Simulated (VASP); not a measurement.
# CaO in VASP: how settings move the PBE single point, part 2 of 2

VASP 6.6.1, plane waves, PAW; reference level PBE. Earlier steps stand in the parts before.

## (5) Variant 3

INCAR

```
ENCUT = 520.000000
SIGMA = 0.020000
EDIFF = 1.00e-07
GGA = PE
PREC = Accurate
IBRION = -1
ISIF = 2
ISMEAR = -1
NBANDS = 15
NSW = 0
LCHARG = .FALSE.
LWAVE = .FALSE.
LREAL = .FALSE.
ISYM = 1
LASPH = .FALSE.
IMIX = 1
AMIX = 0.2
NELM = 81
```

KPOINTS

```
KPOINTS created by Atomic Simulation Environment
0
Gamma
10 10 10
0 0 0
```

POSCAR

```
Ca O
 1.0000000000000000
     0.0000000000000000    2.3495991112999999    2.4232666742000002
     2.3495991112999999    0.0000000000000000    2.4232666742000002
     2.3495991112999999    2.3495991112999999    0.0000000000000000
 Ca  O
   1   1
Cartesian
  0.0000000000000000  0.0000000000000000  0.0000000000000000
  2.3495991112999999  2.3495991112999999  2.4232666741999997
```

Run with:

```console
$ mpirun -np 1 vasp_std
```

Standard output, without the iteration lines:

```text
POSCAR found type information on POSCAR CaO
 POSCAR found :  2 types and       2 ions
 LDA part: xc-table for (Slater+PW92), standard interpolation
 POSCAR, INCAR and KPOINTS ok, starting setup
 FFT: planning ... GRIDC
 FFT: planning ... GRID_SOFT
 FFT: planning ... GRID
 WAVECAR not read
 entering main loop
```

OSZICAR, shortened:

```text
N       E                     dE             d eps       ncg     rms          rms(c)
DAV:   1     0.123613531142E+03    0.12361E+03   -0.84608E+03  3060   0.110E+03
DAV:   2    -0.928389342036E+01   -0.13290E+03   -0.12410E+03  3768   0.292E+02
DAV:   3    -0.143545201038E+02   -0.50706E+01   -0.50408E+01  3749   0.590E+01
DAV:   4    -0.144859176354E+02   -0.13140E+00   -0.13133E+00  4235   0.848E+00
DAV:   5    -0.144873638239E+02   -0.14462E-02   -0.14461E-02  3746   0.773E-01    0.859E+00
DAV:   6    -0.130745762560E+02    0.14128E+01   -0.12164E+00  3557   0.111E+01    0.428E+00
DAV:   7    -0.128254165781E+02    0.24916E+00   -0.38661E-01  3851   0.527E+00    0.274E+00
DAV:   8    -0.127808153284E+02    0.44601E-01   -0.51869E-02  4241   0.186E+00    0.213E+00
DAV:   9    -0.127677091706E+02    0.13106E-01   -0.89302E-03  4250   0.753E-01    0.171E+00
DAV:  10    -0.127622504322E+02    0.54587E-02   -0.18129E-03  4152   0.395E-01    0.138E+00
[... 23 lines left out ...]
DAV:  34    -0.127616254993E+02   -0.22435E-05   -0.26225E-07  3704   0.398E-03    0.848E-03
DAV:  35    -0.127616270913E+02   -0.15920E-05   -0.18503E-07  3661   0.332E-03    0.698E-03
DAV:  36    -0.127616282184E+02   -0.11271E-05   -0.13048E-07  3665   0.277E-03    0.575E-03
DAV:  37    -0.127616290143E+02   -0.79585E-06   -0.91059E-08  3346   0.232E-03    0.475E-03
DAV:  38    -0.127616295743E+02   -0.56000E-06   -0.64048E-08  2896   0.199E-03    0.393E-03
DAV:  39    -0.127616299668E+02   -0.39252E-06   -0.49460E-08  2636   0.175E-03    0.325E-03
DAV:  40    -0.127616302419E+02   -0.27508E-06   -0.34868E-08  2496   0.145E-03    0.269E-03
DAV:  41    -0.127616304341E+02   -0.19225E-06   -0.24660E-08  2279   0.121E-03    0.223E-03
DAV:  42    -0.127616305679E+02   -0.13373E-06   -0.17293E-08  2034   0.102E-03    0.185E-03
DAV:  43    -0.127616306605E+02   -0.92680E-07   -0.12662E-08  1754   0.858E-04
   1 F= -.12761631E+02 E0= -.12761631E+02  d E =-.154030E-10
```

OUTCAR, selected sections:

```text
k-points           NKPTS =    102   k-points in BZ     NKDIM =    102   number of bands    NBANDS=     15

   NELECT =      16.0000    total number of electrons

   dimension x,y,z NGX =    28 NGY =   28 NGZ =   28
   dimension x,y,z NGXF=    56 NGYF=   56 NGZF=   56

  energy-cutoff  :      520.00
  volume of cell :       26.76
      direct lattice vectors                 reciprocal lattice vectors
     0.000000000  2.349599111  2.423266674    -0.212802260  0.212802260  0.206333048
     2.349599111  0.000000000  2.423266674     0.212802260 -0.212802260  0.206333048
     2.349599111  2.349599111  0.000000000     0.212802260  0.212802260 -0.206333048

 k-points in reciprocal lattice and weights: KPOINTS created by Atomic Simulation Env
   0.00000000  0.00000000  0.00000000       0.001
   0.10000000  0.00000000  0.00000000       0.008
   0.20000000  0.00000000  0.00000000       0.008
   0.30000000 -0.00000000  0.00000000       0.008
   0.40000000  0.00000000  0.00000000       0.008
   0.50000000 -0.00000000  0.00000000       0.004
   0.10000000  0.10000000  0.00000000       0.002
   0.20000000  0.10000000  0.00000000       0.008
[... 94 more k-points ...]

 E-fermi :   2.9625

 k-point     1 :       0.0000    0.0000    0.0000
  band No.  band energies     occupation
      1     -34.9209      2.00000
      2     -15.6719      2.00000
      3     -15.6491      2.00000
      4     -15.6491      2.00000
      5     -13.0440      2.00000
      6       2.5069      2.00000
      7       2.5918      2.00000
      8       2.5918      2.00000
      9       7.5396      0.00000
     10       8.7358      0.00000
     11       8.9559      0.00000
     12       8.9559      0.00000
     13      10.3526      0.00000
     14      10.5953      0.00000
     15      17.8752      0.00000

 k-point     2 :       0.1000    0.0000    0.0000
  band No.  band energies     occupation
      1     -34.9094      2.00000
      2     -15.8292      2.00000
      3     -15.6725      2.00000
      4     -15.6530      2.00000
      5     -12.8647      2.00000
      6       2.1893      2.00000
      7       2.3949      2.00000
      8       2.4392      2.00000
      9       7.9981      0.00000
     10       8.8121      0.00000
     11       9.0353      0.00000
     12       9.1274      0.00000
     13      10.6062      0.00000
     14      10.8572      0.00000
     15      18.2992      0.00000

 k-point     3 :       0.2000    0.0000    0.0000
  band No.  band energies     occupation
      1     -34.8792      2.00000
      2     -16.2071      2.00000
      3     -15.6926      2.00000
      4     -15.6631      2.00000
      5     -12.4697      2.00000
      6       1.4017      2.00000
      7       2.0395      2.00000
      8       2.0742      2.00000
      9       8.8126      0.00000
     10       9.1199      0.00000
     11       9.5151      0.00000
     12       9.6020      0.00000
     13      11.2618      0.00000
     14      11.5326      0.00000
     15      18.9452      0.00000

[... the tables of k-points 4 to 102 left out ...]

  Total        1.5171258      1.5171258      0.5293848      0.0000000     -0.0000000     -0.0000000
  in kB       90.8475933     90.8475933     31.7002924      0.0000000     -0.0000000     -0.0000000
  external PRESSURE =      71.1318263 kB  Pullay stress =       0.0000000 kB

 POSITION                                       TOTAL-FORCE (eV/Angst)
 -----------------------------------------------------------------------------------
      0.00000      0.00000      0.00000        -0.000000      0.000000     -0.000000
      2.34960      2.34960      2.42327         0.000000     -0.000000      0.000000
 -----------------------------------------------------------------------------------
    total drift:                                0.000000      0.000000      0.000000

  FREE ENERGIE OF THE ION-ELECTRON SYSTEM (eV)
  ---------------------------------------------------
  free  energy   TOTEN  =       -12.7616306605 eV

  energy  without entropy=      -12.7616306605  energy(sigma->0) =      -12.76163066
```

Run time: 2.4 min. Hardware: 1 MPI rank of Intel Xeon Platinum 8488C, shared host; peak memory 0.18 GiB.

Changed: ISYM = 1, LASPH = .FALSE., IMIX = 1, AMIX = 0.2, NELM = 81. The run ends normally. Against the reference the energy moves by +0.1 meV/atom.

## (6) Variant 4

INCAR

```
ENCUT = 520.000000
EDIFF = 1.00e-07
GGA = PE
PREC = Accurate
IBRION = -1
ISIF = 2
NBANDS = 15
NSW = 0
LASPH = .TRUE.
LCHARG = .FALSE.
LWAVE = .FALSE.
LREAL = .FALSE.
NELM = 55
ISMEAR = 1
SIGMA = 0.8
```

KPOINTS

```
KPOINTS created by Atomic Simulation Environment
0
Gamma
10 10 10
0 0 0
```

POSCAR

```
Ca O
 1.0000000000000000
     0.0000000000000000    2.3495991112999999    2.4232666742000002
     2.3495991112999999    0.0000000000000000    2.4232666742000002
     2.3495991112999999    2.3495991112999999    0.0000000000000000
 Ca  O
   1   1
Cartesian
  0.0000000000000000  0.0000000000000000  0.0000000000000000
  2.3495991112999999  2.3495991112999999  2.4232666741999997
```

Run with:

```console
$ mpirun -np 1 vasp_std
```

Printed to the terminal (iteration lines stand in OSZICAR):

```text
POSCAR found type information on POSCAR CaO
 POSCAR found :  2 types and       2 ions
 LDA part: xc-table for (Slater+PW92), standard interpolation
 POSCAR, INCAR and KPOINTS ok, starting setup
 FFT: planning ... GRIDC
 FFT: planning ... GRID_SOFT
 FFT: planning ... GRID
 WAVECAR not read
 entering main loop
```

OSZICAR:

```text
N       E                     dE             d eps       ncg     rms          rms(c)
DAV:   1     0.123612720890E+03    0.12361E+03   -0.84608E+03  3060   0.110E+03
DAV:   2    -0.922981911252E+01   -0.13284E+03   -0.12408E+03  3768   0.292E+02
DAV:   3    -0.142718157096E+02   -0.50420E+01   -0.49998E+01  3749   0.588E+01
DAV:   4    -0.144035388339E+02   -0.13172E+00   -0.13166E+00  4235   0.849E+00
DAV:   5    -0.144049883411E+02   -0.14495E-02   -0.14495E-02  3746   0.774E-01    0.853E+00
DAV:   6    -0.127772258837E+02    0.16278E+01   -0.48533E+00  3537   0.220E+01    0.348E+00
DAV:   7    -0.127111168304E+02    0.66109E-01   -0.38898E-01  3565   0.659E+00    0.178E+00
DAV:   8    -0.127086157011E+02    0.25011E-02   -0.74354E-02  3984   0.293E+00    0.425E-01
DAV:   9    -0.127069028420E+02    0.17129E-02   -0.49045E-03  3144   0.608E-01    0.107E-01
DAV:  10    -0.127075259633E+02   -0.62312E-03   -0.71200E-04  3789   0.241E-01    0.368E-02
DAV:  11    -0.127075035608E+02    0.22403E-04   -0.60121E-05  3726   0.872E-02    0.102E-02
DAV:  12    -0.127075023378E+02    0.12231E-05   -0.74121E-06  3571   0.292E-02    0.131E-03
DAV:  13    -0.127075023908E+02   -0.53067E-07   -0.37904E-07  3775   0.532E-03
   1 F= -.12707502E+02 E0= -.12750513E+02  d E =0.129032E+00
```

From OUTCAR:

```text
k-points           NKPTS =    102   k-points in BZ     NKDIM =    102   number of bands    NBANDS=     15

   NELECT =      16.0000    total number of electrons

   dimension x,y,z NGX =    28 NGY =   28 NGZ =   28
   dimension x,y,z NGXF=    56 NGYF=   56 NGZF=   56

  energy-cutoff  :      520.00
  volume of cell :       26.76
      direct lattice vectors                 reciprocal lattice vectors
     0.000000000  2.349599111  2.423266674    -0.212802260  0.212802260  0.206333048
     2.349599111  0.000000000  2.423266674     0.212802260 -0.212802260  0.206333048
     2.349599111  2.349599111  0.000000000     0.212802260  0.212802260 -0.206333048

 k-points in reciprocal lattice and weights: KPOINTS created by Atomic Simulation Env
   0.00000000  0.00000000  0.00000000       0.001
   0.10000000  0.00000000  0.00000000       0.008
   0.20000000  0.00000000  0.00000000       0.008
   0.30000000 -0.00000000  0.00000000       0.008
   0.40000000  0.00000000  0.00000000       0.008
   0.50000000 -0.00000000  0.00000000       0.004
   0.10000000  0.10000000  0.00000000       0.002
   0.20000000  0.10000000  0.00000000       0.008
[... 94 more k-points ...]

 E-fermi :   2.5701

 k-point     1 :       0.0000    0.0000    0.0000
  band No.  band energies     occupation
      1     -34.9114      2.00000
      2     -15.6606      2.00000
      3     -15.6413      2.00000
      4     -15.6413      2.00000
      5     -13.0665      2.00000
      6       2.4927      1.16286
      7       2.5644      1.01206
      8       2.5644      1.01206
      9       7.5352     -0.00000
     10       8.7385     -0.00000
     11       8.9627     -0.00000
     12       8.9627     -0.00000
     13      10.3576     -0.00000
     14      10.5969     -0.00000
     15      17.8744     -0.00000

 k-point     2 :       0.1000    0.0000    0.0000
  band No.  band energies     occupation
      1     -34.8999      2.00000
      2     -15.8217      2.00000
      3     -15.6624      2.00000
      4     -15.6452      2.00000
      5     -12.8859      2.00000
      6       2.1701      1.74021
      7       2.3750      1.39957
      8       2.4125      1.32641
      9       7.9928     -0.00000
     10       8.8150     -0.00000
     11       9.0408     -0.00000
     12       9.1341     -0.00000
     13      10.6105     -0.00000
     14      10.8582     -0.00000
     15      18.2991     -0.00000

 k-point     3 :       0.2000    0.0000    0.0000
  band No.  band energies     occupation
      1     -34.8696      2.00000
      2     -16.2019      2.00000
      3     -15.6824      2.00000
      4     -15.6552      2.00000
      5     -12.4892      2.00000
      6       1.3837      2.05680
      7       2.0224      1.90882
      8       2.0490      1.88347
      9       8.8152     -0.00000
     10       9.1132     -0.00000
     11       9.5194     -0.00000
     12       9.6086     -0.00000
     13      11.2649     -0.00000
     14      11.5322     -0.00000
     15      18.9472      0.00000

[... the tables of k-points 4 to 102 left out ...]

  Total        1.4151212      1.4151212      0.4909527      0.0000000     -0.0000000     -0.0000000
  in kB       84.7394180     84.7394180     29.3989284      0.0000000     -0.0000000     -0.0000000
  external PRESSURE =      66.2925881 kB  Pullay stress =       0.0000000 kB

 POSITION                                       TOTAL-FORCE (eV/Angst)
 -----------------------------------------------------------------------------------
      0.00000      0.00000      0.00000        -0.000000      0.000000      0.000000
      2.34960      2.34960      2.42327         0.000000     -0.000000      0.000000
 -----------------------------------------------------------------------------------
    total drift:                                0.000000      0.000000      0.000000

  FREE ENERGIE OF THE ION-ELECTRON SYSTEM (eV)
  ---------------------------------------------------
  free  energy   TOTEN  =       -12.7075023908 eV

  energy  without entropy=      -12.8365348469  energy(sigma->0) =      -12.75051321
```

Wall time 38 s (1 MPI rank of Intel Xeon Platinum 8488C, shared host); peak memory 0.18 GiB.

Changed: ISMEAR = 1, SIGMA = 0.8. The run ends normally. Against the reference the energy moves by +5.6 meV/atom; the pressure goes from 7.1 to 6.6 GPa, the gap on the mesh goes from 3.57 to 3.60 eV.

The result is a little off the converged one.

Fix: use a small SIGMA, or tetrahedra for a static run.

## (7) Comparison

The summary covers parts 1 to 2.

| run | changed | ending | energy change (meV/atom) | pressure (GPa) | gap on the mesh (eV; negative: overlap) | electronic steps | time | usable |
| --- | --- | --- | --- | --- | --- | --- | --- | --- |
| ref. | – | converged | 0 | 7.1 | 3.57 | 14 | 35 s | yes |
| 1 | ISPIN = 2, MAGMOM = -1 1 | converged | 0.0 | 7.1 | – | 14 | 63 s | yes |
| 2 | METAGGA = TPSS, ISMEAR = 2, SIGMA = 0.3, NELM = 66 | converged | – | 5.8 | 3.68 | 18 | 3.2 min | no |
| 3 | ISYM = 1, LASPH = .FALSE., IMIX = 1, AMIX = 0.2, NELM = 81 | converged | 0.1 | 7.1 | 3.56 | 43 | 2.4 min | yes |
| 4 | ISMEAR = 1, SIGMA = 0.8 | converged | 5.6 | 6.6 | 3.60 | 13 | 38 s | no |

Of 4 altered inputs, 2 ended normally on a faulty or unsound input, 2 gave usable results. Among the usable ones with comparable energies, «ISYM = 1, LASPH = .FALSE., IMIX = 1, AMIX = 0.2, NELM = 81» moves the energy most, by 0.1 meV/atom.
